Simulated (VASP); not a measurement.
VASP runs on Ni₃Al (L1_2) share one base input (PBE GGA, plane waves, VASP's PBE PAW potentials (set 64)) and change the settings named in each case.

File POSCAR:
```
Ni3Al
7.2393880
  0.4837140930   0.0000000000   0.0000000000
  0.0000000000   0.4842785053   0.0000000000
  0.0000000000   0.0000000000   0.5000000000
Al Ni
1 3
direct
  0.0000000000   0.0000000000   0.0000000000
  0.0000000000   0.5000000000   0.5000000000
  0.5000000000   0.0000000000   0.5000000000
  0.5231620000   0.5000000000   0.0000000000
```

### KPOINTS
```
Automatic mesh
0
Gamma
8 8 8
0 0 0
```

INCAR:
```
ALGO = Normal
EDIFF = 1E-6
ENCUT = 400
GGA = PE
ISIF = 2
ISMEAR = 1
ISPIN = 2
LASPH = .True.
LCHARG = .False.
LMAXMIX = 4
LORBIT = 10
LREAL = .False.
LWAVE = .False.
MAGMOM = 0.0 3*0.5
NELM = 100
PREC = Accurate
SIGMA = 0.1
SYSTEM = Ni3Al
```

POTCAR, in this order: Al Ni (PBE.64 set). Program: vasp_std.

| change | E(σ→0) (eV/atom) | pressure (GPa) | largest force (eV/Å) | moment (μB) | −TS (eV) | irreducible k-points |
|---|---|---|---|---|---|---|
| base run | -5.4614 | 4.09 | 0.751 | 0.71 | -0.0002 | 125 |
| KPOINTS 2×2×2 Monkhorst-Pack mesh | -5.2620 | 6.57 | 0.714 | 1.01 | 0.0048 | 1 |
| KPOINTS 7×7×7 Monkhorst-Pack mesh | -5.4623 | 4.03 | 0.772 | 0.74 | -0.0007 | 64 |
| KPOINTS 9×9×9 Monkhorst-Pack mesh | -5.4621 | 3.95 | 0.763 | 0.71 | -0.0005 | 125 |
| KPOINTS 10×10×10 Monkhorst-Pack mesh | -5.4621 | 4.08 | 0.764 | 0.71 | 0.0000 | 125 |

Left out are runs that ran out of time, are held back, or changed the cell or the kind of run, fixed moments of cells without a moment, rows past the twelfth, gaps on odd meshes, pressures of charged cells and columns that move by less than the noise.

The compound is Ni3Al in the L1_2 structure. The cell was not relaxed at this level, it is distorted from the ideal structure. The spin order is the one that the start imposed; others were not tried in this run.
